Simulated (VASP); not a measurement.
# TeRu (P-6m2) in VASP: notebook

One crystal, TeRu, is run at these levels: PBEsol+U; tasks: single point.

Program: VASP 6.6.1. These are calculated values, not measurements. Logs are shortened: lines on timing, memory, paths and dates and some standing lists are left out, and cuts for length are marked.

### Step 1. The structure

Symmetry: P-6m2, No. 187, hexagonal system. Conventional cell: a = 3.795 Å, b = 3.795 Å, c = 3.704 Å, α = 90.00°, β = 90.00°, γ = 120.00°. Around Ru (site symmetry -6m2) lie 6 Te at 2.87 Å. Around Te (site symmetry -6m2) lie 6 Ru at 2.87 Å.

The cell comes from a database or a generator and needn't be the stable form of this composition.

### Step 2. Single point, PBEsol+U, collinear spin, ferromagnetic start

Input file INCAR:

```
PREC     = Accurate       # precision mode
ENCUT    = 520            # plane-wave cutoff, eV
EDIFF    = 1E-6           # SCF threshold, eV
ISMEAR   = 0              # smearing method
SIGMA    = 0.05           # smearing width, eV
LREAL    = False          # projectors in reciprocal space
LASPH    = True           # aspherical terms in the spheres
NELM     = 80             # most SCF steps
ALGO     = Fast           # electronic algorithm
ISIF     = 2              # what is computed and relaxed
LWAVE    = False          # write WAVECAR
LCHARG   = False          # write CHGCAR
ISPIN    = 2              # spin polarisation
MAGMOM   = 1 0            # initial moments
LORBIT   = 11             # projections on sites
LMAXMIX  = 4              # l up to which the mixer works
LDAU     = True           # DFT+U
LDAUTYPE = 2            
LDAUL    = 2 -1           # shell
LDAUU    = 2 0            # U, eV
LDAUJ    = 0 0          
LDAUPRINT= 1            
GGA      = PS             # functional
NBANDS   = 21             # bands
```

Input file KPOINTS:

```
regular mesh
0
Gamma
  6 6 5
```

Input file POSCAR:

```
TeRu
1.0
    3.7950828900      0.0000000000      0.0000000000
   -1.8975414500      3.2866381900      0.0000000000
    0.0000000000      0.0000000000      3.7038128800
Ru Te
1 1
Direct
    0.0000000000      0.0000000000      0.0000000000
    0.6666666667      0.3333333333      0.5000000000
```

Potentials or basis: VASP PAW PBE potentials, release 64 (Ru_pv, Te).

Run with:

```bash
> cat potpaw_PBE.64/Ru_pv/POTCAR potpaw_PBE.64/Te/POTCAR > POTCAR
> mpirun -np 1 vasp_std > vasp.out
```

OUTCAR:

```text
PREC = Accurate
   ENCUT = 520
   EDIFF = 1E-6
   ISMEAR = 0
   LREAL = False
   LASPH = True
   NELM = 80
   ISIF = 2
   ISPIN = 2
   LORBIT = 11
   GGA = PS

 ion  position               nearest neighbor table
   1  0.000  0.000  0.000-   2 2.87   2 2.87   2 2.87   2 2.87   2 2.87   2 2.87
   2  0.667  0.333  0.500-   1 2.87   1 2.87   1 2.87   1 2.87   1 2.87   1 2.87

  LATTYP: Found a hexagonal cell.
 ALAT       =     3.7950828900
 C/A-ratio  =     0.9759504568

  Lattice vectors:

 A1 = (   3.7950828900,   0.0000000000,   0.0000000000)
 A2 = (  -1.8975414500,   3.2866381900,   0.0000000000)
 A3 = (   0.0000000000,   0.0000000000,   3.7038128800)

Analysis of symmetry for initial positions (statically):
=====================================================================
 Subroutine PRICEL returns:
 Original cell was already a primitive cell.

 Routine SETGRP: Setting up the symmetry group for a
 hexagonal supercell.

 Subroutine GETGRP returns: Found 12 space group operations
 (whereof 12 operations were pure point group operations)
 out of a pool of 24 trial point group operations.

The static configuration has the point symmetry D_3h.

Analysis of symmetry for dynamics (positions and initial velocities):
=====================================================================
 Subroutine PRICEL returns:
 Original cell was already a primitive cell.

 Routine SETGRP: Setting up the symmetry group for a
 hexagonal supercell.

 Subroutine GETGRP returns: Found 12 space group operations
 (whereof 12 operations were pure point group operations)
 out of a pool of 24 trial point group operations.

The dynamic configuration has the point symmetry D_3h.

Analysis of structural, dynamic, and magnetic symmetry:
=====================================================================
 Subroutine PRICEL returns:
 Original cell was already a primitive cell.

 Routine SETGRP: Setting up the symmetry group for a
 hexagonal supercell.

[... 169 lines left out ...]
  o =  0.5869  v =  0.0000  0.0000  0.0000  0.0000  0.0000  0.0156 -0.0000 -0.0000  0.0000  0.9999      0.0000  0.0000  0.0000  0.0000  0.0000  0.0000  0.0000  0.0000  0.0000  0.0000
  o =  0.7102  v = -0.0000  0.8378 -0.0000  0.5459 -0.0000  0.0000  0.0000  0.0000  0.0000  0.0000      0.0000  0.0000  0.0000  0.0000  0.0000  0.0000  0.0000  0.0000  0.0000  0.0000
  o =  0.7102  v =  0.0000 -0.5459  0.0000  0.8378  0.0000  0.0000  0.0000  0.0000  0.0000  0.0000      0.0000  0.0000  0.0000  0.0000  0.0000  0.0000  0.0000  0.0000  0.0000  0.0000
  o =  0.7753  v = -0.9924  0.0000  0.0000  0.0000  0.1231  0.0000  0.0000  0.0000  0.0000  0.0000      0.0000  0.0000  0.0000  0.0000  0.0000  0.0000  0.0000  0.0000  0.0000  0.0000
  o =  0.7753  v =  0.1231  0.0000  0.0000  0.0000  0.9924  0.0000  0.0000  0.0000  0.0000  0.0000      0.0000  0.0000  0.0000  0.0000  0.0000  0.0000  0.0000  0.0000  0.0000  0.0000
  o =  0.8594  v = -0.0000 -0.0000 -1.0000  0.0000  0.0000  0.0000  0.0000  0.0000  0.0000  0.0000      0.0000  0.0000  0.0000  0.0000  0.0000  0.0000  0.0000  0.0000  0.0000  0.0000

 number of electron      19.9999994 magnetization       1.6406484

 Free energy of the ion-electron system (eV)
  ---------------------------------------------------
  ext. energy  EPLUGINS =         0.00000000
  ---------------------------------------------------
  free energy    TOTEN  =       -10.12676523 eV

  energy without entropy =      -10.12468089  energy(sigma->0) =      -10.12572306

 E-fermi :   8.4161     XC(G=0): -11.0315

 val. band max:        8.3978629673   @ k =   0.3333   0.1667   0.4000
 cond. band min:       8.4511478583   @ k =   0.3333   0.3333   0.4000
 fundamental gap:      0.0532848910
 Fermi energy:         8.4160590359

 spin component 1

 k-point     1 :       0.0000    0.0000    0.0000
  band No.  band energies     occupation
      1     -34.9064      1.00000
      2     -34.2056      1.00000
      3     -34.2056      1.00000
      4      -4.9782      1.00000
      5       4.4002      1.00000
      6       4.9360      1.00000
[... 493 lines left out ...]
     20      23.0260      0.00000
     21      24.1803      0.00000
 Fermi energy:         8.4160590359

 spin component 2

 k-point     1 :       0.0000    0.0000    0.0000
  band No.  band energies     occupation
      1     -33.4936      1.00000
      2     -33.1987      1.00000
      3     -33.1987      1.00000
      4      -4.9196      1.00000
      5       5.6441      1.00000
      6       5.6441      1.00000
[... 493 lines left out ...]
     20      23.2453      0.00000
     21      24.2973      0.00000

------------------------ aborting loop because EDIFF is reached ----------------------------------------

  FORCE on cell =-STRESS in cart. coord.  units (eV):
  Direction    XX          YY          ZZ          XY          YZ          ZX
  --------------------------------------------------------------------------------------
  -------------------------------------------------------------------------------------
  Total       -3.2889045     -3.2889045     -5.1885448      0.0000000      0.0000000     -0.0000000
  in kB     -114.0616490   -114.0616488   -179.9425838      0.0000002      0.0000000     -0.0000000
  external PRESSURE =    -136.0219605 kB  Pullay stress =       0.0000000 kB

 VOLUME and BASIS-vectors are now :
 -----------------------------------------------------------------------------
  energy-cutoff  :      520.00
  volume of cell :       46.20
      direct lattice vectors                 reciprocal lattice vectors
     3.795082890  0.000000000  0.000000000     0.263498856  0.152131136  0.000000000
    -1.897541450  3.286638190  0.000000000     0.000000000  0.304262271  0.000000000
     0.000000000  0.000000000  3.703812880     0.000000000  0.000000000  0.269992041

 POSITION                                       TOTAL-FORCE (eV/Angst)
 -----------------------------------------------------------------------------------
      0.00000      0.00000      0.00000         0.000000     -0.000000      0.000000
      1.89754      1.09555      1.85191         0.000000      0.000000      0.000000
 -----------------------------------------------------------------------------------
    total drift:                               -0.000000      0.000000      0.000000

  FREE ENERGIE OF THE ION-ELECTRON SYSTEM (eV)
  ---------------------------------------------------
  free  energy   TOTEN  =       -10.1267652250 eV

  energy  without entropy=      -10.1246808867  energy(sigma->0) =      -10.12572306

 total charge

# of ion       s       p       d       tot
------------------------------------------
    1        0.222   6.112   6.085  12.419
    2        1.378   1.829   0.083   3.291
--------------------------------------------------
tot          1.601   7.941   6.168  15.710

 magnetization (x)

# of ion       s       p       d       tot
------------------------------------------
    1        0.029   0.012   1.524   1.565
    2        0.035  -0.015  -0.004   0.016
--------------------------------------------------
tot          0.064  -0.003   1.520   1.581
```

stdout:

```text
POSCAR found type information on POSCAR RuTe
 POSCAR found :  2 types and       2 ions
 scaLAPACK will be used
 -----------------------------------------------------------------------------
|                                                                             |
|                                                                             |
|     You enforced a specific xc type in the INCAR file but a different       |
|     I HOPE YOU KNOW WHAT YOU ARE DOING!                                     |
|                                                                             |
 -----------------------------------------------------------------------------

 LDA part: xc-table for (Slater+PW92), standard interpolation
 POSCAR, INCAR and KPOINTS ok, starting setup
 FFT: planning ... GRIDC
 FFT: planning ... GRID_SOFT
 FFT: planning ... GRID
 WAVECAR not read
 entering main loop
```

It took 30 s on 1 thread of Intel Xeon Platinum 8488C (Sapphire Rapids), shared host; peak memory 0.18 GiB.

Results:

```yaml
Free_energy: -10.1268 eV
Pressure: -13.6 GPa
Band_gap_on_the_k_mesh: none (metal or under the smearing width)
Net_moment: 1.64 μB per cell
Site_moments: Ru +1.56; Te +0.02 μB
Valence_electrons_inside_the_program's_atomic_spheres: Ru 12.42; Te 3.29
```

Levels at points of the mesh, in eV from the Fermi level:
Spin up:
| k point | band 7 | band 8 | band 9 | band 10 | band 11 | band 12 | band 13 | band 14 | band 15 | band 16 |
| --- | --- | --- | --- | --- | --- | --- | --- | --- | --- | --- |
| (0.00, 0.00, 0.00) | -3.48 | -2.20 | -2.20 | -1.66 | 1.22 | 1.22 | 2.30 | 5.80 | 6.62 | 6.62 |
| (0.50, 0.00, 0.00) | -3.52 | -2.45 | -2.33 | -1.41 | -1.13 | 1.80 | 3.50 | 5.74 | 7.56 | 8.79 |
Spin down:
```csv
k point,band 6,band 7,band 8,band 9,band 10,band 11,band 12,band 13
"(0.00, 0.00, 0.00)",-2.77,-2.07,-1.61,-0.72,-0.72,1.74,1.74,2.65
"(0.50, 0.00, 0.00)",-3.05,-2.19,-2.06,-0.88,-0.06,0.33,2.40,3.79
```

Eigenvalues of the final occupation matrices:
```csv
site,spin,trace,eigenvalues
site 1 d,1,3.83,0.71 0.71 0.78 0.78 0.86
site 1 d,2,2.30,0.25 0.44 0.44 0.59 0.59
```

Caveat: the PAW data sets were made with another functional, which shifts forces and pressure a little; the U is typed as a test and isn't derived for this compound. The run has no spin-orbit coupling, so splittings on Te are missing.

### Step 3. Single point, PBEsol+U, collinear spin, antiferromagnetic start

Input file INCAR:

```
SYSTEM = TeRu
PREC = Accurate
ENCUT = 520
EDIFF = 1E-7
ISMEAR = 0
SIGMA = 0.05
LREAL = .FALSE.
LASPH = .TRUE.
NELM = 60
ALGO = Normal
ISIF = 2
LWAVE = .FALSE.
LCHARG = .FALSE.
ISPIN = 2
MAGMOM = 1 -1 0 0
LORBIT = 11
LMAXMIX = 4
LDAU = .TRUE.
LDAUTYPE = 2
LDAUL = 2 -1
LDAUU = 2 0
LDAUJ = 0 0
LDAUPRINT = 1
GGA = PS
```

Input file KPOINTS:

```
regular mesh
0
G
  5 3 5
  0 0 0
```

Input file POSCAR:

```
TeRu
1.0
    1.8975414400      3.2866381900      0.0000000000
   -5.6926243400      3.2866381900      0.0000000000
    0.0000000000      0.0000000000      3.7038128800
Ru Te
2 2
Direct
    0.0000000000      0.0000000000      0.0000000000
    0.5000000000      0.5000000000      0.0000000000
    0.5000000000      0.8333333333      0.5000000000
    0.0000000000      0.3333333333      0.5000000000
```

Potentials or basis: VASP PAW PBE potentials, release 64 (Ru_pv, Te).

Run with:

```bash
> cat potpaw_PBE.64/Ru_pv/POTCAR potpaw_PBE.64/Te/POTCAR > POTCAR
> mpirun -np 1 vasp_std > vasp.out
```

Wall time 74 s (1 thread of Intel Xeon Platinum 8488C (Sapphire Rapids), shared host); peak memory 0.25 GiB.

The run converged. Its results:

```yaml
Free_energy: -20.2250 eV
Pressure: -16.1 GPa
Largest_force: 0.142 eV/Å
Band_gap_on_the_k_mesh: none (metal or under the smearing width)
Net_moment: 0.00 μB per cell
Site_moments: Ru +0.96, -0.96; Te -0.01, +0.01 μB
Valence_electrons_inside_the_program's_atomic_spheres: Ru 12.45; Te 3.28
```

Forces on the atoms (eV/Å):
```
Ru  -0.123  0.071  0.000
Ru  -0.123  0.071  0.000
Te   0.123 -0.071  0.000
Te   0.123 -0.071  0.000
```

Stress tensor (GPa, compression positive):
```
-13.98  -0.32   0.00
 -0.32 -14.35   0.00
  0.00   0.00 -19.83
```

Levels at points of the mesh, in eV from the Fermi level:
Spin up:
| k point | band 16 | band 17 | band 18 | band 19 | band 20 | band 21 | band 22 | band 23 | band 24 |
| --- | --- | --- | --- | --- | --- | --- | --- | --- | --- |
| (0.00, 0.00, 0.00) | -1.55 | -1.35 | -0.81 | -0.37 | -0.32 | -0.29 | 1.79 | 1.82 | 2.52 |
Spin down:
```tsv
k point	band 16	band 17	band 18	band 19	band 20	band 21	band 22	band 23	band 24
(0.00, 0.00, 0.00)	-1.55	-1.35	-0.81	-0.37	-0.32	-0.29	1.79	1.82	2.52
```

Eigenvalues of the final occupation matrices:
```csv
site,spin,trace,eigenvalues
site 1 d,1,3.56,0.58 0.63 0.76 0.78 0.82
site 1 d,2,2.61,0.38 0.40 0.48 0.58 0.78
site 2 d,1,2.61,0.38 0.40 0.48 0.58 0.78
site 2 d,2,3.56,0.58 0.63 0.76 0.78 0.82
```

Caveat: the PAW data sets were made with another functional, which shifts forces and pressure a little; the U is typed as a test and isn't derived for this compound.

### Step 4. Single point, PBEsol+U, collinear spin, zero start

Input file INCAR:

```
  ALGO = Normal
  EDIFF = 1E-6
  ENCUT = 520
  GGA = PS
  ISIF = 2
  ISMEAR = 0
  ISPIN = 2
  LASPH = True
  LCHARG = False
  LDAU = True
  LDAUJ = 0 0
  LDAUL = 2 -1
  LDAUPRINT = 1
  LDAUTYPE = 2
  LDAUU = 2 0
  LMAXMIX = 4
  LORBIT = 11
  LREAL = False
  LWAVE = False
  MAGMOM = 0 0
  NELM = 100
  PREC = Accurate
  SIGMA = 0.05
```

Input file KPOINTS:

```
k-points
0
Gamma
  6 6 5
```

Input file POSCAR:

```
TeRu
1.0
    3.7950828900      0.0000000000      0.0000000000
   -1.8975414500      3.2866381900      0.0000000000
    0.0000000000      0.0000000000      3.7038128800
Ru Te
1 1
Direct
    0.0000000000      0.0000000000      0.0000000000
    0.6666666667      0.3333333333      0.5000000000
```

Run with:

```bash
> cat potpaw_PBE.64/Ru_pv/POTCAR potpaw_PBE.64/Te/POTCAR > POTCAR
> mpirun -np 1 vasp_std > vasp.out
```

Wall time 16 s (1 thread of Intel Xeon Platinum 8488C (Sapphire Rapids), shared host); peak memory 0.18 GiB.

It converged, with:

```
Free energy                                           : -10.1070 eV
Pressure                                              : -18.2 GPa
Band gap on the k mesh                                : none (metal or under the smearing width)
Net moment                                            : 0.00 μB per cell
Valence electrons inside the program's atomic spheres : Ru 12.46; Te 3.27
```

Stress tensor (GPa, compression positive):
```
-15.84   0.00   0.00
  0.00 -15.84   0.00
  0.00   0.00 -22.99
```

Levels at points of the mesh, in eV from the Fermi level:
Spin up:
```csv
k point,band 7,band 8,band 9,band 10,band 11,band 12,band 13,band 14
"(0.00, 0.00, 0.00)",-2.79,-1.41,-0.82,-0.82,1.73,1.73,2.76,6.21
"(0.50, 0.00, 0.00)",-2.47,-2.05,-0.97,-0.29,-0.27,2.47,3.92,6.11
```
Spin down:
| k point | band 6 | band 7 | band 8 | band 9 | band 10 | band 11 | band 12 | band 13 | band 14 |
| --- | --- | --- | --- | --- | --- | --- | --- | --- | --- |
| (0.00, 0.00, 0.00) | -2.80 | -2.79 | -1.41 | -0.82 | -0.82 | 1.73 | 1.73 | 2.76 | 6.21 |
| (0.50, 0.00, 0.00) | -3.00 | -2.47 | -2.05 | -0.97 | -0.29 | -0.27 | 2.47 | 3.92 | 6.11 |

Eigenvalues of the final occupation matrices:
| site | spin | trace | eigenvalues |
| --- | --- | --- | --- |
| site 1 d | 1 | 3.10 | 0.47 0.47 0.68 0.68 0.80 |
| site 1 d | 2 | 3.10 | 0.47 0.47 0.68 0.68 0.80 |

Caveat: the PAW data sets were made with another functional, which shifts forces and pressure a little; the U is typed as a test and isn't derived for this compound. The run has no spin-orbit coupling, so splittings on Te are missing.

### Step 5. Overview

| spin | k mesh | further INCAR settings | supercell matrix | gap on the mesh (eV) | pressure (GPa) | moment (μB) |
| --- | --- | --- | --- | --- | --- | --- |
| collinear, ferromagnetic start | 6 × 6 × 5 | ALGO = Fast; EDIFF = 1e-06; NBANDS = 21 | - | none | -13.6 | 1.64 |
| collinear, antiferromagnetic start | 5 × 3 × 5 | ALGO = Normal; EDIFF = 1e-07 | [1, 1, 0, -1, 1, 0, 0, 0, 1] | none | -16.1 | 0.00 |
| collinear, zero start | 6 × 6 × 5 | ALGO = Normal; EDIFF = 1e-06 | - | none | -18.2 | 0.00 |

Alike in all rows: task single point; level PBEsol+U; potentials or basis VASP PAW PBE potentials, release 64 (Ru_pv, Te); Ru d U = 2 eV; cell as given; cutoff (eV) 520; smearing gaussian 0.05 eV.

Every run on the cell as given and a fine mesh finds a metal.

Caveats: the PAW data sets were made with another functional, which shifts forces and pressure a little; the U is typed as a test and isn't derived for this compound.

Total energies depend on the potentials used, so only differences within one code and one set of settings carry meaning.
